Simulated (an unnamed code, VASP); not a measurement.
# OsCl2 (1T OsCl2 monolayer) in two plane-wave programs, part 2 of 2

One calculation is typed for both programs; each brings its own data sets. How far apart do they land? Of the first pair: The structure shown is the start of the unnamed-code relaxation below; VASP solves that cell, so the two are compared at the walk's first step.

VASP 6.6.1 and the unnamed code.

So far: The structure; the unnamed code: relaxation, PBE.

### Step 3. VASP: single point, PBE, start cell, pair 1

Level of this step: PBE, zero-moment start; plane waves and PAW (Os, Cl) (VASP).

The same cell, functional, mesh and smearing now go to VASP, with its own data sets.

Lines of VASP's logs that name or quote its potential files are left out.

File INCAR:

```
SYSTEM = OsCl2
PREC = Accurate
ENCUT = 520
EDIFF = 1E-06
NELM = 200
ISMEAR = -1
SIGMA = 0.05
LREAL = .FALSE.
ALGO = Normal
GGA = PE
NBANDS = 18
ISPIN = 2
MAGMOM = 0 0 0
LASPH = .TRUE.
LMAXMIX = 4
LORBIT = 11
LWAVE = .FALSE.
LCHARG = .FALSE.
ISIF = 2
GGA_COMPAT = .FALSE.
```

File POSCAR:

```
OsCl2
1.0
    3.3751200000      0.0000000000      0.0000000000
   -1.6875600000      2.9229400000      0.0000000000
    0.0000000000      0.0000000000     15.8400000000
Os Cl
1 2
Direct
    0.0000000000      0.0000000000      0.5000000000
    0.3333333333      0.6666666667      0.5896111742
    0.6666666667      0.3333333333      0.4103888258
```

File KPOINTS:

```
Automatic mesh
0
Gamma
6 6 1
0 0 0
```

The projector-augmented-wave data sets are Os and Cl (PBE family, release 64).

Started as:

```
> mpirun -np 1 vasp_std
```

Numbers of over 12 decimals in the logs are rounded to 6 here.

The log of the run:

```text
[banner, memory and clock lines left out]
running    1 mpi-ranks, on    1 nodes
 distrk:  each k-point on    1 cores,    1 groups
 distr:  one band on    1 cores,    1 groups

 POSCAR found type information on POSCAR OsCl
 POSCAR found :  2 types and       3 ions
 LDA part: xc-table for (Slater+PW92), standard interpolation
 POSCAR, INCAR and KPOINTS ok, starting setup
 FFT: planning ... GRIDC
 FFT: planning ... GRID_SOFT
 FFT: planning ... GRID
 WAVECAR not read
 entering main loop
       N       E                     dE             d eps       ncg     rms          rms(c)
DAV:   1     0.179708300208E+03    0.17971E+03   -0.86140E+03   504   0.973E+02
DAV:   2     0.625939107400E+01   -0.17345E+03   -0.16531E+03   716   0.240E+02
DAV:   3    -0.136856791147E+02   -0.19945E+02   -0.19778E+02   630   0.828E+01
DAV:   4    -0.140634184275E+02   -0.37774E+00   -0.37732E+00   606   0.134E+01
DAV:   5    -0.140719169351E+02   -0.84985E-02   -0.84974E-02   680   0.194E+00    0.215E+01
DAV:   6    -0.138892324339E+02    0.18268E+00   -0.30998E-01   768   0.339E+00    0.120E+01
DAV:   7    -0.138373478757E+02    0.51885E-01   -0.14025E-01   632   0.259E+00    0.165E+00
DAV:   8    -0.138348059028E+02    0.25420E-02   -0.17382E-02   592   0.120E+00    0.302E-01
DAV:   9    -0.138340954886E+02    0.71041E-03   -0.25318E-03   604   0.315E-01    0.226E-01
DAV:  10    -0.138338301786E+02    0.26531E-03   -0.10175E-03   652   0.217E-01    0.734E-02
DAV:  11    -0.138337579911E+02    0.72188E-04   -0.92250E-05   610   0.705E-02    0.314E-02
DAV:  12    -0.138337284514E+02    0.29540E-04   -0.28384E-05   602   0.290E-02    0.300E-02
DAV:  13    -0.138337297333E+02   -0.12819E-05   -0.49490E-05   546   0.337E-02    0.184E-02
DAV:  14    -0.138337617116E+02   -0.31978E-04   -0.12055E-05   556   0.174E-02    0.737E-03
DAV:  15    -0.138337859648E+02   -0.24253E-04   -0.90600E-06   562   0.132E-02    0.835E-03
DAV:  16    -0.138337994590E+02   -0.13494E-04   -0.89498E-07   538   0.487E-03    0.554E-03
DAV:  17    -0.138338213941E+02   -0.21935E-04   -0.67359E-07   480   0.419E-03    0.199E-03
DAV:  18    -0.138338398576E+02   -0.18464E-04   -0.31978E-07   484   0.278E-03    0.333E-03
DAV:  19    -0.138338519037E+02   -0.12046E-04   -0.17646E-07   468   0.175E-03    0.127E-03
DAV:  20    -0.138338631240E+02   -0.11220E-04   -0.35836E-07   408   0.180E-03    0.620E-04
DAV:  21    -0.138338641181E+02   -0.99405E-06   -0.18049E-08   500   0.615E-04
   1 F= -.13833864E+02 E0= -.13833631E+02  d E =-.466498E-03  mag=     0.0000
```

Parts of OUTCAR (step 3):

```text
ion  position               nearest neighbor table
   1  0.000  0.000  0.500-   2 2.41   3 2.41   3 2.41   2 2.41   3 2.41   2 2.41
   2  0.333  0.667  0.590-   1 2.41   1 2.41   1 2.41
   3  0.667  0.333  0.410-   1 2.41   1 2.41   1 2.41

  LATTYP: Found a hexagonal cell.
 ALAT       =     3.3751200000
 C/A-ratio  =     4.6931664652

 Subroutine GETGRP returns: Found 12 space group operations
 (whereof 12 operations were pure point group operations)

The static configuration has the point symmetry D_3d.

 Found      7 irreducible k-points:

   k-points           NKPTS =      7   k-points in BZ     NKDIM =      7   number of bands    NBANDS=     18

   dimension x,y,z NGX =    28 NGY =   28 NGZ =  120
   dimension x,y,z NGXF=    56 NGYF=   56 NGZF=  240

   ENCUT  =  520.0 eV  38.22 Ry    6.18 a.u.   6.28  6.28 29.45*2*pi/ulx,y,z

   NELECT =      22.0000    total number of electrons

 k-points in reciprocal lattice and weights: Automatic mesh
   0.00000000  0.00000000  0.00000000       0.028
   0.16666667 -0.00000000  0.00000000       0.167
   0.33333333  0.00000000  0.00000000       0.167
   0.50000000 -0.00000000  0.00000000       0.083
   0.16666667  0.16666667  0.00000000       0.167
   0.33333333  0.16666667  0.00000000       0.333
   0.33333333  0.33333333  0.00000000       0.056

 average (electrostatic) potential at core
       1 -52.0094       2 -98.4054       3 -98.4054

 E-fermi :   0.2227

 spin component 1
 k-point     1 :       0.0000    0.0000    0.0000
  band No.  band energies     occupation
    ...
      7      -4.5005      1.00000
      8      -4.5005      1.00000
      9      -1.9566      1.00000
     10      -1.9566      1.00000
     11      -1.6758      1.00000
     12       0.9238      0.00000
     13       0.9238      0.00000
     14       2.1413      0.00000
     15       3.2731      0.00000
     16       3.6049      0.00000
    ...

 k-point     2 :       0.1667   -0.0000    0.0000
  band No.  band energies     occupation
    ...
      7      -5.1316      1.00000
      8      -4.9685      1.00000
      9      -2.1197      1.00000
     10      -1.3448      1.00000
     11      -1.1466      1.00000
     12       0.5513      0.00140
     13       0.8946      0.00000
     14       3.0351      0.00000
     15       3.8176      0.00000
     16       4.1589      0.00000
    ...

 k-point     3 :       0.3333    0.0000    0.0000
  band No.  band energies     occupation
    ...
      7      -5.5478      1.00000
      8      -5.3845      1.00000
      9      -2.6026      1.00000
     10      -0.5771      1.00000
     11      -0.4387      1.00000
     12       1.0978      0.00000
     13       1.2776      0.00000
     14       3.9690      0.00000
     15       4.4765      0.00000
     16       5.0306      0.00000
    ...

 k-point     4 :       0.5000   -0.0000    0.0000
  band No.  band energies     occupation
    ...
      7      -5.8206      1.00000
      8      -5.4318      1.00000
      9      -2.8277      1.00000
     10      -0.2760      0.99995
     11      -0.0808      0.99769
     12       1.2944      0.00000
     13       2.1791      0.00000
     14       3.3634      0.00000
     15       4.1121      0.00000
     16       6.1138      0.00000
    ...

 k-point     5 :       0.1667    0.1667    0.0000
  band No.  band energies     occupation
    ...
      7      -5.9537      1.00000
      8      -5.2490      1.00000
      9      -1.7652      1.00000
     10      -1.4950      1.00000
     11      -0.3534      0.99999
     12       0.6165      0.00038
     13       1.1318      0.00000
     14       4.2143      0.00000
     15       4.6846      0.00000
     16       4.7126      0.00000
    ...

 k-point     6 :       0.3333    0.1667    0.0000
  band No.  band energies     occupation
    ...
      7      -6.3579      1.00000
      8      -5.8210      1.00000
      9      -1.9861      1.00000
     10      -0.7357      1.00000
     11      -0.1834      0.99970
     12       0.9041      0.00000
     13       1.9245      0.00000
     14       4.1267      0.00000
     15       5.2401      0.00000
     16       6.0513      0.00000
    ...

  Total        3.5040144      3.5040152     -1.9844007      0.0000000     -0.0000000      0.0000000
  in kB       35.9262735     35.9262818    -20.3458415      0.0000000     -0.0000000      0.0000000
  external PRESSURE =      17.1689046 kB  Pullay stress =       0.0000000 kB

  energy-cutoff  :      520.00
  volume of cell :      156.27
      direct lattice vectors                 reciprocal lattice vectors
     3.375120000  0.000000000  0.000000000     0.296285762  0.171060644  0.000000000
    -1.687560000  2.922940000  0.000000000     0.000000000  0.342121289  0.000000000
     0.000000000  0.000000000 15.840000000     0.000000000  0.000000000  0.063131313

 POSITION                                       TOTAL-FORCE (eV/Angst)
 -----------------------------------------------------------------------------------
      0.00000      0.00000      7.92000        -0.000000     -0.000000     -0.000000
     -0.00000      1.94863      9.33944         0.000000      0.000000     -0.686275
      1.68756      0.97431      6.50056        -0.000000     -0.000000      0.686275
 -----------------------------------------------------------------------------------
    total drift:                                0.000000      0.000000      0.000000

  FREE ENERGIE OF THE ION-ELECTRON SYSTEM (eV)
  ---------------------------------------------------
  free  energy   TOTEN  =       -13.8338641181 eV

  energy  without entropy=      -13.8333976201  energy(sigma->0) =      -13.83363087

 total charge
# of ion       s       p       d       tot
------------------------------------------
    1        0.441   0.459   6.255   7.155
    2        1.596   3.475   0.000   5.071
    3        1.596   3.475   0.000   5.071
--------------------------------------------------
tot          3.633   7.409   6.255  17.297

 magnetization (x)
# of ion       s       p       d       tot
------------------------------------------
    1       -0.000  -0.000  -0.000  -0.000
    2        0.000   0.000   0.000   0.000
    3        0.000   0.000   0.000   0.000
--------------------------------------------------
tot          0.000   0.000  -0.000   0.000

[... 5 further parts left out ...]
```

This run allows spin, but its moments start at zero, where symmetry between the spins tends to hold them, although Os can carry a moment.

### Step 4. Side by side

Known differences besides the potentials themselves: the data sets hold 30 valence electrons in the unnamed code (on its default PAW (the set named soft_2) files) and 22 in VASP; the cutoff is 420 eV in the unnamed code and 520 eV in VASP. Total energies have different zeros and are not compared.

Forces (eV/Å; atoms numbered as in POSCAR):

```
atom       unnamed x, y, z          VASP x, y, z
 Os1   0.000, 0.000, 0.000   0.000, 0.000, 0.000
 Cl2  0.000, 0.000, -0.763  0.000, 0.000, -0.686
 Cl3   0.000, 0.000, 0.763   0.000, 0.000, 0.686
```

The forces differ by 36 meV/Å r.m.s., which is 11.1 % of the r.m.s. force of 0.324 eV/Å (both taken over all components). Moments aren't recorded for both runs of this pair, so they may hold unlike magnetic states. Where the cell holds vacuum, a pressure given here is an average over it and none of the material.

### Step 5. What the set-up changes

Further runs change the set-up of one program: the unnamed code's method, potentials or start, or VASP's data sets, cutoff or form of LDA. The table gives that difference for each run.

```
                                                           run  r.m.s. force difference (meV/Å)
                                                      as above                               36
VASP with the data sets Os_sv_GW and Cl and a cutoff of 420 eV                               15
```

### Step 6. The unnamed code: relaxation, PBE

This run makes the geometry at which the two programs are then compared.

The structure compared here is the end of the unnamed-code relaxation.

This is the run of step 2 again, met here at its other cell.

### Step 7. VASP: single point, PBE, cell relaxed in part, pair 2

The same cell, functional, mesh and smearing now go to VASP, with its own data sets.

INCAR, as its differences from that of step 3:

```diff
@@ -2,3 +2,3 @@
 PREC = Accurate
-ENCUT = 520
+ENCUT = 600
 EDIFF = 1E-06
```

File POSCAR:

```
OsCl2
1.0
    3.6515644682      0.0000000000      0.0000000000
   -1.8257822341      3.1623475930      0.0000000000
    0.0000000000      0.0000000000     15.8400000000
Os Cl
1 2
Direct
    0.0000000000      0.0000000000      0.5000000000
    0.3333333333      0.6666666667      0.5735253881
    0.6666666667      0.3333333333      0.4264746119
```

KPOINTS is that of step 3.

Started as:

```
> mpirun -np 1 vasp_std
```

The log of the run:

```text
[... set-up lines as in an earlier step ...]
 entering main loop
       N       E                     dE             d eps       ncg     rms          rms(c)
DAV:   1     0.189444378120E+03    0.18944E+03   -0.87605E+03   504   0.105E+03
DAV:   2     0.999891612085E+01   -0.17945E+03   -0.16838E+03   718   0.239E+02
DAV:   3    -0.140933975912E+02   -0.24092E+02   -0.23889E+02   658   0.880E+01
DAV:   4    -0.145693449372E+02   -0.47595E+00   -0.47469E+00   634   0.147E+01
[...]
DAV:  20    -0.143598776808E+02   -0.11586E-04   -0.44256E-07   464   0.223E-03    0.709E-04
DAV:  21    -0.143598814838E+02   -0.38030E-05   -0.11621E-07   452   0.124E-03    0.269E-04
DAV:  22    -0.143598822666E+02   -0.78282E-06   -0.16660E-08   502   0.559E-04
   1 F= -.14359882E+02 E0= -.14359882E+02  d E =-.199439E-06  mag=    -0.0000
```

Parts of OUTCAR (step 7):

```text
  Total        0.2393397      0.2393397      0.1226636      0.0000000      0.0000000      0.0000000
  in kB        2.0964360      2.0964360      1.0744408      0.0000000      0.0000000      0.0000000
  external PRESSURE =       1.7557709 kB  Pullay stress =       0.0000000 kB

 POSITION                                       TOTAL-FORCE (eV/Angst)
 -----------------------------------------------------------------------------------
      0.00000      0.00000      7.92000        -0.000000      0.000000      0.000000
     -0.00000      2.10823      9.08464         0.000000      0.000000      0.056299
      1.82578      1.05412      6.75536        -0.000000      0.000000     -0.056299
 -----------------------------------------------------------------------------------
    total drift:                                0.000000     -0.000000     -0.000000

  FREE ENERGIE OF THE ION-ELECTRON SYSTEM (eV)
  ---------------------------------------------------
  free  energy   TOTEN  =       -14.3598822666 eV

  energy  without entropy=      -14.3598820672  energy(sigma->0) =      -14.35988217

 magnetization (x)
# of ion       s       p       d       tot
------------------------------------------
    1        0.000   0.000  -0.000   0.000
    2        0.000   0.000   0.000   0.000
    3        0.000   0.000   0.000   0.000
--------------------------------------------------
tot          0.000   0.000  -0.000   0.000

[... 1 part as in an earlier step ...]

[... 2 further parts left out ...]
[key lines of the parts left out:]
E-fermi :  -0.6677
```

### Step 8. Differences

What differs besides the data sets and the points named for the pairs above, as far as they apply: the data sets hold 30 valence electrons in the unnamed code (on its default PAW (the set named soft_2) files) and 22 in VASP; the cutoff is 420 eV in the unnamed code and 600 eV in VASP; the unnamed code's pressure holds a Pulay correction, VASP's none. Total energies have different zeros and are not compared.

The two programs side by side:

| quantity | unnamed code | VASP | difference |
| --- | --- | --- | --- |
| pressure (GPa) | 0.02 | 0.18 | -0.16 |

Forces (eV/Å; atoms numbered as in POSCAR):

```
atom       unnamed x, y, z          VASP x, y, z
 Os1   0.000, 0.000, 0.000   0.000, 0.000, 0.000
 Cl2  0.000, 0.000, -0.005   0.000, 0.000, 0.056
 Cl3   0.000, 0.000, 0.005  0.000, 0.000, -0.056
```

The forces differ by 29 meV/Å r.m.s., where the r.m.s. force is 0.002 eV/Å in the unnamed code and 0.027 eV/Å in VASP: the atoms lie near their places of rest in the unnamed code, so a percentage would say little (all taken over all components). Where the cell holds vacuum, a pressure given here is an average over it and none of the material.

### Step 9. Results

```yaml
r_m_s_force_difference_single_point_pbe_start_cell_pair_1: 11 % of the r.m.s. force
r_m_s_force_difference_single_point_pbe_cell_relaxed_in_part_pair_2: 29 meV/Å
```

The r.m.s. force difference is 11 % of the r.m.s. force (single point, PBE, start cell, pair 1), beyond the 3 % picked in this series as the mark of a large difference. The data sets hold unlike numbers of valence electrons (30 in the unnamed code and 22 in VASP), so part of the differences may come from the potentials. Single point, PBE, start cell, pair 1, VASP with the data sets Os_sv_GW and Cl and a cutoff of 420 eV: r.m.s. force difference goes from 36 to 15 meV/Å. What causes the difference of the single point, PBE, cell relaxed in part, pair 2 pair stays open here. Such differences can come from data sets, numerical settings and the points named under the comparisons, not from the functional's error against experiment.

[Lines on the potential files, build, host, timing and source positions are cut from VASP's logs without a mark.]

[Logs are printed without paths, hosts, clocks, repeated set-up lines and the standing remarks that a program may print on its own settings, such as how far it seeks lower states.]

[Hosts, paths, dates, database ids (printed as entryN), source tags and the programs' standing remarks are cut or masked in the printed files.]

[VASP runs that did not converge can be left out without a line of their own.]
